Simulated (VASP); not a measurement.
# The low-index faces of Tl

How do surface energy, work function and relaxation of Tl depend on the face?

Method: r2SCAN; plane waves and PAW (Tl), in VASP 6.6.1.

## Step 1: The structure

Symmetry: P6_3/mmc, No. 194, hexagonal system. Conventional cell: a = 3.460 Å, b = 3.460 Å, c = 5.533 Å, α = 90.00°, β = 90.00°, γ = 120.00°. Tl has 12 Tl at 3.41 to 3.46 Å nearest.

Structure file:

```cif
data_structure
_symmetry_space_group_name_H-M 'P6_3/mmc'
_symmetry_Int_Tables_number 194
_cell_length_a 3.4600
_cell_length_b 3.4600
_cell_length_c 5.5325
_cell_angle_alpha 90.000
_cell_angle_beta 90.000
_cell_angle_gamma 120.000
_cell_volume 57.36
loop_
_atom_site_label
_atom_site_type_symbol
_atom_site_symmetry_multiplicity
_atom_site_Wyckoff_symbol
_atom_site_fract_x
_atom_site_fract_y
_atom_site_fract_z
_atom_site_occupancy
Tl1 Tl 2 d 0.33333 0.66667 0.75000 1
```

## Step 2: The bulk reference, job relaxation, k-mesh 13×13×7

The bulk crystal is relaxed first, so that the slabs are cut at this functional's lattice.

Contents of INCAR:

```
SYSTEM = Tl
PREC = Accurate
ENCUT = 420
EDIFF = 1E-06
NELM = 120
ISMEAR = 1
SIGMA = 0.15
LREAL = .FALSE.
ALGO = Normal
METAGGA = R2SCAN
LASPH = .TRUE.
NBANDS = 9
LORBIT = 11
LWAVE = .FALSE.
LCHARG = .FALSE.
KPAR = 4
IBRION = 2
NSW = 30
ISIF = 3
EDIFFG = -0.01
POTIM = 0.4
```

Contents of POSCAR:

```
Tl
1.0
    3.4600000000      0.0000000000      0.0000000000
   -1.7300000000      2.9964478971      0.0000000000
    0.0000000000      0.0000000000      5.5325400000
Tl
2
Direct
    0.0000000000      0.0000000000      0.0000000000
    0.3333333333      0.6666666667      0.5000000000
```

Contents of KPOINTS:

```
Automatic mesh
0
Gamma
13 13 7
0 0 0
```

Potentials, in the order of the species: Tl (PBE family, release 64).

On the command line:

```sh
$ mpirun -np 4 vasp_std
```

The program printed:

```text
[banner, memory and clock lines left out]
running    4 mpi-ranks, on    1 nodes
 distrk:  each k-point on    1 cores,    4 groups
 distr:  one band on    1 cores,    1 groups

 POSCAR found type information on POSCAR Tl
 POSCAR found :  1 types and       2 ions
|                                                                             |
|               ----> ADVICE to this user running VASP <----                  |
|                                                                             |
|     You enforced a specific xc type in the INCAR file but a different       |
|     [... a line on the potential file left out ...]
|     I HOPE YOU KNOW WHAT YOU ARE DOING!                                     |
|                                                                             |

 LDA part: xc-table for (None), standard interpolation
 POSCAR, INCAR and KPOINTS ok, starting setup
 FFT: planning ... GRIDC
 FFT: planning ... GRID_SOFT
 FFT: planning ... GRID
 WAVECAR not read
 entering main loop
       N       E                     dE             d eps       ncg     rms          rms(c)
DAV:   1    -0.858876144876E+02   -0.85888E+02   -0.17195E+03  1512   0.429E+02
DAV:   2    -0.105270964212E+03   -0.19383E+02   -0.18983E+02  2176   0.672E+01
DAV:   3    -0.105993149324E+03   -0.72219E+00   -0.72105E+00  2019   0.142E+01
DAV:   4    -0.105999616936E+03   -0.64676E-02   -0.64671E-02  1844   0.157E+00
DAV:   5    -0.105999721609E+03   -0.10467E-03   -0.10467E-03  1899   0.184E-01    0.490E-01
DAV:   6    -0.106452374166E+03   -0.45265E+00   -0.10460E-01  1609   0.198E+00    0.260E-01
DAV:   7    -0.106449053292E+03    0.33209E-02   -0.12279E-02  1749   0.620E-01    0.803E-02
DAV:   8    -0.106449219391E+03   -0.16610E-03   -0.41400E-04  1792   0.123E-01    0.395E-02
DAV:   9    -0.106449315309E+03   -0.95918E-04   -0.97231E-05  1750   0.553E-02    0.788E-03
DAV:  10    -0.106449305489E+03    0.98195E-05   -0.17545E-06  1760   0.788E-03    0.203E-03
DAV:  11    -0.106449304052E+03    0.14367E-05   -0.51167E-07   867   0.468E-03    0.138E-03
DAV:  12    -0.106449304566E+03   -0.51349E-06   -0.10339E-07   819   0.200E-03
   1 F= -.10644930E+03 E0= -.10644944E+03  d E =-.106449E+03
 curvature:   0.00 expect dE= 0.000E+00 dE for cont linesearch  0.000E+00
 trial: gam= 0.00000 g(F)=  0.846E-47 g(S)=  0.122E-01 ort = 0.000E+00 (trialstep = 0.100E+01)
 search vector abs. value=  0.122E-01
 bond charge predicted
       N       E                     dE             d eps       ncg     rms          rms(c)
DAV:   1    -0.106458286426E+03   -0.89824E-02   -0.12640E-01  1819   0.159E+00    0.155E-01
DAV:   2    -0.106458005536E+03    0.28089E-03   -0.28892E-03  1631   0.308E-01    0.921E-02
DAV:   3    -0.106457744514E+03    0.26102E-03   -0.11047E-03  1637   0.169E-01    0.148E-02
DAV:   4    -0.106457759356E+03   -0.14842E-04   -0.21186E-05  2139   0.282E-02    0.127E-02
DAV:   5    -0.106457772347E+03   -0.12991E-04   -0.83325E-06  1664   0.178E-02    0.157E-03
DAV:   6    -0.106457772726E+03   -0.37909E-06   -0.66548E-07  1053   0.511E-03
   2 F= -.10645777E+03 E0= -.10645791E+03  d E =-.846816E-02
[...]
3 F= -.10645945E+03 E0= -.10645946E+03  d E =-.101411E-01
[...]
4 F= -.10646137E+03 E0= -.10646123E+03  d E =-.192852E-02
[...]
5 F= -.10646236E+03 E0= -.10646223E+03  d E =-.291032E-02
[...]
6 F= -.10646236E+03 E0= -.10646225E+03  d E =-.291483E-02
[...]
7 F= -.10646236E+03 E0= -.10646226E+03  d E =-.291028E-02
 curvature:  -3.41 expect dE=-0.638E-04 dE for cont linesearch -0.194E-05
 ZBRENT: bracketing found
 ZBRENT: accuracy reached
 trial: gam=-0.01922 g(F)=  0.449E-47 g(S)=  0.187E-04 ort =-0.385E-04 (trialstep = 0.150E+01)
 search vector abs. value=  0.212E-04
 bond charge predicted
       N       E                     dE             d eps       ncg     rms          rms(c)
DAV:   1    -0.106462376755E+03   -0.20640E-04   -0.49864E-04  1831   0.100E-01    0.960E-03
DAV:   2    -0.106462376363E+03    0.39138E-06   -0.11250E-05  1601   0.193E-02    0.567E-03
DAV:   3    -0.106462375996E+03    0.36671E-06   -0.44909E-06  1602   0.106E-02
   8 F= -.10646238E+03 E0= -.10646226E+03  d E =-.200951E-04
 trial-energy change:   -0.000020  1 .order   -0.000017   -0.000029   -0.000004
 step:   1.7508(harm=  1.7508)  dis= 0.00000  next Energy=  -106.462373 (dE=-0.170E-04)
 reached required accuracy - stopping structural energy minimisation
```

The job ended after 79 s (4 MPI ranks of Intel Xeon 6975P-C (Granite Rapids), shared host; peak memory 0.72 GiB).

The logs omit lines about the potential files and the build; timing stands in the text.

From OUTCAR (step 2):

```text
ion  position               nearest neighbor table
   1  0.000  0.000  0.000-   2 3.41   2 3.41   2 3.41   2 3.41   2 3.41   2 3.41
   2  0.333  0.667  0.500-   1 3.41   1 3.41   1 3.41   1 3.41   1 3.41   1 3.41

  LATTYP: Found a hexagonal cell.
 ALAT       =     3.4600000000
 C/A-ratio  =     1.5990000000

 Subroutine GETGRP returns: Found 24 space group operations
 (whereof 12 operations were pure point group operations)

The static configuration has the point symmetry D_3h.
 The point group associated with its full space group is D_6h.

 Found     84 irreducible k-points:

   k-points           NKPTS =     84   k-points in BZ     NKDIM =     84   number of bands    NBANDS=      9

   dimension x,y,z NGX =    24 NGY =   24 NGZ =   40
   dimension x,y,z NGXF=    48 NGYF=   48 NGZF=   80

   ENCUT  =  420.0 eV  30.87 Ry    5.56 a.u.   5.78  5.78  9.24*2*pi/ulx,y,z

   NELECT =       6.0000    total number of electrons

 k-points in reciprocal lattice and weights: Automatic mesh
   0.00000000  0.00000000  0.00000000       0.001
   0.07692308 -0.00000000  0.00000000       0.005
   0.15384615 -0.00000000  0.00000000       0.005
   0.23076923 -0.00000000  0.00000000       0.005
   0.30769231 -0.00000000  0.00000000       0.005
   0.38461538 -0.00000000  0.00000000       0.005
   0.46153846  0.00000000  0.00000000       0.005
   0.07692308  0.07692308  0.00000000       0.005
   0.15384615  0.07692308  0.00000000       0.010
[...]
0.38461538  0.23076923  0.42857143       0.010
   0.30769231  0.30769231  0.42857143       0.010

 average (electrostatic) potential at core
       1 -45.3897       2 -45.3897

 E-fermi :   4.2434

 k-point     1 :       0.0000    0.0000    0.0000
  band No.  band energies     occupation
      1      -5.9628      2.00000
      2      -0.8535      2.00000
      3       1.6245      2.00000
      4      11.6144      0.00000
      5      11.6144      0.00000
      6      13.2545      0.00000
      7      13.2545      0.00000
      8      13.5755      0.00000
    ...

 k-point     2 :       0.0769   -0.0000    0.0000
  band No.  band energies     occupation
      1      -5.8558      2.00000
      2      -0.7775      2.00000
      3       1.7619      2.00000
      4      10.3957      0.00000
      5      11.1183      0.00000
      6      12.6035      0.00000
      7      13.6975      0.00000
      8      14.3088      0.00000
    ...

 k-point     3 :       0.1538   -0.0000    0.0000
  band No.  band energies     occupation
      1      -5.5340      2.00000
      2      -0.5542      2.00000
      3       2.1670      2.00000
      4       8.4009      0.00000
      5      10.2507      0.00000
      6      11.5518      0.00000
      7      13.3724      0.00000
      8      13.5713      0.00000
    ...

  Total       -0.0039154     -0.0039154      0.0123894      0.0000000      0.0000000      0.0000000
  in kB       -0.1057574     -0.1057574      0.3346466      0.0000000      0.0000000      0.0000000
  external PRESSURE =       0.0410440 kB  Pullay stress =       0.0000000 kB

  energy-cutoff  :      420.00
  volume of cell :       59.32
      direct lattice vectors                 reciprocal lattice vectors
     3.547392688 -0.000000000 -0.000000000     0.281897181  0.162753414  0.000000000
    -1.773696344  3.072132185  0.000000000     0.000000000  0.325506827  0.000000000
     0.000000000 -0.000000000  5.442825312     0.000000000 -0.000000000  0.183728109

 POSITION                                       TOTAL-FORCE (eV/Angst)
 -----------------------------------------------------------------------------------
      3.54739     -0.00000     -0.00000        -0.000000      0.000000      0.000000
     -0.00000      2.04809      2.72141         0.000000     -0.000000     -0.000000
 -----------------------------------------------------------------------------------
    total drift:                                0.000000     -0.000000     -0.000000

  FREE ENERGIE OF THE ION-ELECTRON SYSTEM (eV)
  ---------------------------------------------------
  free  energy   TOTEN  =      -106.4623759965 eV

  energy  without entropy=     -106.4620401831  energy(sigma->0) =     -106.46226406

 reached required accuracy - stopping structural energy minimisation

 total charge
# of ion       s       p       d       tot
------------------------------------------
    1        1.624   0.690   0.063   2.378
    2        1.624   0.690   0.063   2.378
--------------------------------------------------
tot          3.249   1.380   0.127   4.756

[... 3 further parts left out ...]
```

CONTCAR:

```
Tl
   1.00000000000000
     3.5473926875477599   -0.0000000000000000   -0.0000000000000000
    -1.7736963437738800    3.0721321846218004    0.0000000000000000
     0.0000000000000000   -0.0000000000000000    5.4428253115175371
  Tl
     2
Direct
     1.0000000000000000    0.0000000000000000    0.0000000000000000
     0.3333333332999970    0.6666666667000030    0.5000000000000000
```

The PAW data sets were made with PBE, which is usual practice but a small mismatch for other functionals. The data set Tl keeps the semicore shell frozen, which is cheaper and a little less accurate. The run keeps the 24 symmetry operations of its start, so it cannot find a distortion of lower symmetry.

Relaxation path:

```
step  energy less that of the first step (eV)  largest force (eV/Å)  pressure (GPa)  volume (Å³)
   1                                   0.0000                0.0000            1.10        57.36
   2                                  -0.0085                0.0000            0.26        58.67
   3                                  -0.0101                0.0000           -0.30        59.70
   4                                  -0.0121                0.0000           -0.21        59.58
   5                                  -0.0131                0.0000           -0.07        59.43
   6                                  -0.0131                0.0000           -0.06        59.41
   7                                  -0.0131                0.0000           -0.05        59.40
   8                                  -0.0131                0.0000            0.00        59.32
```

```
conventional cell, symmetrised  before  after  change
                         a (Å)   3.460  3.547  +2.5 %
                         b (Å)   3.460  3.547  +2.5 %
                         c (Å)   5.533  5.443  -1.6 %
              volume (Å³/atom)   28.68  29.66  +3.4 %
```

Final coordinates:

```xyz
2
Lattice="3.5474 0.0000 0.0000 -1.7737 3.0721 0.0000 0.0000 0.0000 5.4428" Properties=species:S:1:pos:R:3 pbc="T T T"
Tl    0.0000    0.0000    0.0000
Tl    0.0000    2.0481    2.7214
```

This step gave:

| Item | Value |
| --- | --- |
| electronic steps | 41 |
| electrons | 6 |
| free energy (TOTEN) | -106.4624 eV |
| energy at zero smearing | -106.4623 eV |
| Fermi energy | 4.243 eV |
| metallic | yes |

The run ended after 8 ionic steps, 0.013 eV below its first step, once forces and stress met EDIFFG = -0.01.

Energy at zero smearing: -106.46226 eV.

## Step 3: The bulk reference, job self-consistent run, k-mesh 15×15×9

Contents of INCAR:

```
SYSTEM = Tl
PREC = Normal
ENCUT = 320
EDIFF = 1E-06
NELM = 120
ISMEAR = 1
SIGMA = 0.15
LREAL = .FALSE.
ALGO = Normal
METAGGA = R2SCAN
LASPH = .TRUE.
NBANDS = 9
LORBIT = 11
LWAVE = .FALSE.
LCHARG = .FALSE.
KPAR = 4
```

Contents of POSCAR:

```
Tl
1.0
    3.5473926875      0.0000000000      0.0000000000
   -1.7736963438      3.0721321846      0.0000000000
    0.0000000000      0.0000000000      5.4428253115
Tl
2
Direct
    0.0000000000      0.0000000000      0.0000000000
    0.3333333333      0.6666666667      0.5000000000
```

Contents of KPOINTS:

```
Automatic mesh
0
Gamma
15 15 9
0 0 0
```

On the command line:

```sh
$ mpirun -np 4 vasp_std
```

The program printed:

```text
[banner, memory and clock lines left out]
running    4 mpi-ranks, on    1 nodes
 distrk:  each k-point on    1 cores,    4 groups
 distr:  one band on    1 cores,    1 groups

 POSCAR found type information on POSCAR Tl
 POSCAR found :  1 types and       2 ions
 [... a notice as in an earlier step ...]

 LDA part: xc-table for (None), standard interpolation
 POSCAR, INCAR and KPOINTS ok, starting setup
 FFT: planning ... GRIDC
 FFT: planning ... GRID_SOFT
 FFT: planning ... GRID
 WAVECAR not read
 entering main loop
       N       E                     dE             d eps       ncg     rms          rms(c)
DAV:   1    -0.884565308585E+02   -0.88457E+02   -0.14173E+03  2430   0.338E+02
DAV:   2    -0.105384899028E+03   -0.16928E+02   -0.16438E+02  3520   0.603E+01
DAV:   3    -0.105995064274E+03   -0.61017E+00   -0.60699E+00  3162   0.130E+01
DAV:   4    -0.106001273015E+03   -0.62087E-02   -0.62077E-02  3016   0.151E+00
DAV:   5    -0.106001363813E+03   -0.90799E-04   -0.90798E-04  3060   0.162E-01    0.480E-01
DAV:   6    -0.106449280455E+03   -0.44792E+00   -0.10280E-01  2496   0.191E+00    0.255E-01
DAV:   7    -0.106446751505E+03    0.25289E-02   -0.11666E-02  2794   0.600E-01    0.808E-02
DAV:   8    -0.106446992556E+03   -0.24105E-03   -0.51164E-04  2760   0.132E-01    0.327E-02
DAV:   9    -0.106447037976E+03   -0.45419E-04   -0.40535E-05  2922   0.351E-02    0.785E-03
DAV:  10    -0.106447027537E+03    0.10439E-04   -0.17641E-06  2731   0.801E-03    0.130E-03
DAV:  11    -0.106447027867E+03   -0.33007E-06   -0.22045E-07  1343   0.262E-03
   1 F= -.10644703E+03 E0= -.10644672E+03  d E =-.911507E-03
```

The job ended after 9.8 s (4 MPI ranks; peak memory 0.51 GiB; 34 s of CPU time).

OUTCAR, selected parts (step 3):

```text
  LATTYP: Found a hexagonal cell.
 ALAT       =     3.5473926875
 C/A-ratio  =     1.5343171143

 Found    135 irreducible k-points:

   k-points           NKPTS =    135   k-points in BZ     NKDIM =    135   number of bands    NBANDS=      9

   dimension x,y,z NGX =    16 NGY =   16 NGZ =   24
   dimension x,y,z NGXF=    32 NGYF=   32 NGZF=   48

   ENCUT  =  320.0 eV  23.52 Ry    4.85 a.u.   5.17  5.17  7.94*2*pi/ulx,y,z

   NELECT =       6.0000    total number of electrons

 E-fermi :   4.2993

 k-point     1 :       0.0000    0.0000    0.0000
  band No.  band energies     occupation
      1      -5.9639      2.00000
      2      -0.8567      2.00000
      3       1.6254      2.00000
      4      11.6141      0.00000
      5      11.6141      0.00000
      6      13.2534      0.00000
      7      13.2534      0.00000
      8      13.5720      0.00000
    ...

 k-point     2 :       0.0667    0.0000    0.0000
  band No.  band energies     occupation
      1      -5.8835      2.00000
      2      -0.7996      2.00000
      3       1.7287      2.00000
      4      10.6365      0.00000
      5      11.2215      0.00000
      6      12.7230      0.00000
      7      13.6085      0.00000
      8      14.1799      0.00000
    ...

  Total       -0.1318404     -0.1318404      0.2150999      0.0000000     -0.0000000     -0.0000000
  in kB       -3.5611104     -3.5611104      5.8100143      0.0000000     -0.0000000     -0.0000000
  external PRESSURE =      -0.4374021 kB  Pullay stress =       0.0000000 kB

  energy-cutoff  :      320.00
  volume of cell :       59.32
      direct lattice vectors                 reciprocal lattice vectors
     3.547392687  0.000000000  0.000000000     0.281897181  0.162753414  0.000000000
    -1.773696344  3.072132185  0.000000000     0.000000000  0.325506827  0.000000000
     0.000000000  0.000000000  5.442825312     0.000000000  0.000000000  0.183728109

 POSITION                                       TOTAL-FORCE (eV/Angst)
 -----------------------------------------------------------------------------------
      0.00000      0.00000      0.00000        -0.000000      0.000000      0.000000
     -0.00000      2.04809      2.72141         0.000000     -0.000000      0.000000
 -----------------------------------------------------------------------------------
    total drift:                                0.000000     -0.000000     -0.000000

  FREE ENERGIE OF THE ION-ELECTRON SYSTEM (eV)
  ---------------------------------------------------
  free  energy   TOTEN  =      -106.4470278670 eV

  energy  without entropy=     -106.4461163598  energy(sigma->0) =     -106.44672403

 total charge
# of ion       s       p       d       tot
------------------------------------------
    1        1.623   0.691   0.064   2.377
    2        1.623   0.691   0.064   2.377
--------------------------------------------------
tot          3.245   1.382   0.128   4.755

[... 3 parts as in an earlier step ...]

[... 6 further parts left out ...]
```

This step gave:

```yaml
electronic_steps: 11
free_energy_toten: -106.4470 eV
energy_at_zero_smearing: -106.4467 eV
fermi_energy: 4.299 eV
```

Energy at zero smearing: -106.44672 eV.

The run ends at a pressure of -0.04 GPa.

(Continued in part 2 of 4.)

[Lines on the potential files, build, host, timing and source positions are cut from VASP's logs without a mark.]

[Logs are printed without paths, hosts, clocks, repeated set-up lines and the standing remarks that a program may print on its own settings, such as how far it seeks lower states.]

[Hosts, paths, dates, database ids (printed as entryN), source tags and the programs' standing remarks are cut or masked in the printed files.]

[Runs that stopped without an error message from VASP are left out.]

[In band tables of VASP the shares of atoms and orbitals are scaled to a sum of 1 inside the atoms' spheres.]
